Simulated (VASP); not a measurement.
OSZICAR of a VASP run on K2S (antifluorite):

OSZICAR:
```
       N       E                     dE             d eps       ncg     rms          rms(c)
DAV:   1     0.137936264139E+03    0.13794E+03   -0.11430E+04   512   0.132E+03
DAV:   2    -0.168310399955E+02   -0.15477E+03   -0.15320E+03   600   0.356E+02
DAV:   3    -0.304985998674E+02   -0.13668E+02   -0.13451E+02  1000   0.753E+01
DAV:   4    -0.309283176272E+02   -0.42972E+00   -0.42955E+00   720   0.121E+01
DAV:   5    -0.309447937150E+02   -0.16476E-01   -0.16476E-01   864   0.164E+00    0.543E+00
DAV:   6    -0.252654778404E+02    0.56793E+01   -0.48432E+00   776   0.191E+01    0.405E+00
DAV:   7    -0.232423785925E+02    0.20231E+01   -0.12295E+00   624   0.848E+00    0.296E+00
DAV:   8    -0.236341102707E+02   -0.39173E+00   -0.71189E-01   560   0.683E+00    0.236E+00
DAV:   9    -0.235685734505E+02    0.65537E-01   -0.54343E-01   536   0.652E+00    0.904E-01
DAV:  10    -0.237871107471E+02   -0.21854E+00   -0.24880E-01   528   0.476E+00    0.863E-01
DAV:  11    -0.237822803760E+02    0.48304E-02   -0.11373E-01   544   0.264E+00    0.475E-01
DAV:  12    -0.237344238458E+02    0.47857E-01   -0.64708E-02   512   0.327E+00    0.324E-01
DAV:  13    -0.238024821895E+02   -0.68058E-01   -0.54064E-02   512   0.261E+00    0.200E-01
DAV:  14    -0.238020385565E+02    0.44363E-03   -0.45640E-02   512   0.169E+00    0.143E-01
DAV:  15    -0.238110032175E+02   -0.89647E-02   -0.92604E-03   544   0.697E-01    0.623E-02
DAV:  16    -0.238120723904E+02   -0.10692E-02   -0.34599E-04   704   0.156E-01    0.829E-02
DAV:  17    -0.238117982816E+02    0.27411E-03   -0.29118E-04   608   0.151E-01    0.306E-02
DAV:  18    -0.238126620339E+02   -0.86375E-03   -0.97852E-04   512   0.412E-01    0.259E-02
DAV:  19    -0.238128523437E+02   -0.19031E-03   -0.63843E-05   544   0.767E-02    0.254E-02
DAV:  20    -0.238128302755E+02    0.22068E-04   -0.87591E-05   544   0.112E-01    0.122E-02
DAV:  21    -0.238130856009E+02   -0.25533E-03   -0.14980E-04   528   0.150E-01    0.498E-03
DAV:  22    -0.238131006289E+02   -0.15028E-04   -0.16734E-05   616   0.387E-02    0.501E-03
DAV:  23    -0.238131003688E+02    0.26014E-06   -0.17848E-06   544   0.140E-02    0.657E-03
DAV:  24    -0.238131007863E+02   -0.41754E-06   -0.81661E-07   592   0.108E-02    0.336E-03
DAV:  25    -0.238131013385E+02   -0.55215E-06   -0.36864E-07   432   0.694E-03    0.196E-03
DAV:  26    -0.238131013812E+02   -0.42711E-07   -0.71485E-08   512   0.286E-03
   1 F= -.23813101E+02 E0= -.23813101E+02  d E =0.000000E+00
       N       E                     dE             ncg
       N       E                     dE             ncg
       N       E                     dE             ncg
       N       E                     dE             ncg
```

Which electronic solver shows in the log?

It is blocked Davidson (ALGO = Normal, or the opening steps of other solvers). The INCAR had ALGO = Normal.

Can the final energy be trusted as converged?

Self-consistency was reached. It stopped with EDIFF = 1E-7, NELM = 100 (r2SCAN meta-GGA, plane waves, VASP's PBE PAW potentials (set 64)).

The compound is K2S in the antifluorite structure. The cell was held fixed in this run, at a residual pressure of only -0.02 GPa.
